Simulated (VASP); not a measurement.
Input:

```
CELL_PARAMETERS angstrom
      3.97514     0.00000     0.00000
      0.00000     3.97514     0.00000
      0.00000     0.00000     3.97514
ATOMIC_POSITIONS crystal
  Tl 0.00000 0.00000 0.00000
  Br 0.50000 0.50000 0.50000
```

Method: SCAN meta-GGA, VASP's PBE PAW potentials (set 64) (plane waves; VASP 6.6.1). Run with 400 eV cut-off, 8×8×8 Γ-centred mesh, tetrahedra with Blöchl corrections, potentials Tl_d Br.

Unless said otherwise, spin-orbit coupling is left out, though it shifts the bands of the heavy elements here.

Question: Give the energies of bands 7 to 13 at the high-symmetry points, in eV from the valence-band maximum.

Answer: 
```csv
band,Γ,X,M,R
7,-4.72,-5.65,-3.87,-2.90
8,-1.29,-0.78,-2.92,-1.91
9,-1.29,-0.78,-2.92,-1.91
10,-1.29,0.00,-0.70,-1.91
11,7.54,2.24,5.18,2.45
12,7.54,6.10,5.18,2.45
13,7.54,6.10,7.63,2.45
```

The gap is direct, 2.24 eV, from the valence maximum at X to the conduction minimum at X.

The structure comes from a measured TlBr entry (Pm-3m) of the Crystallography Open Database, whose conditions weren't checked. It was relaxed first.
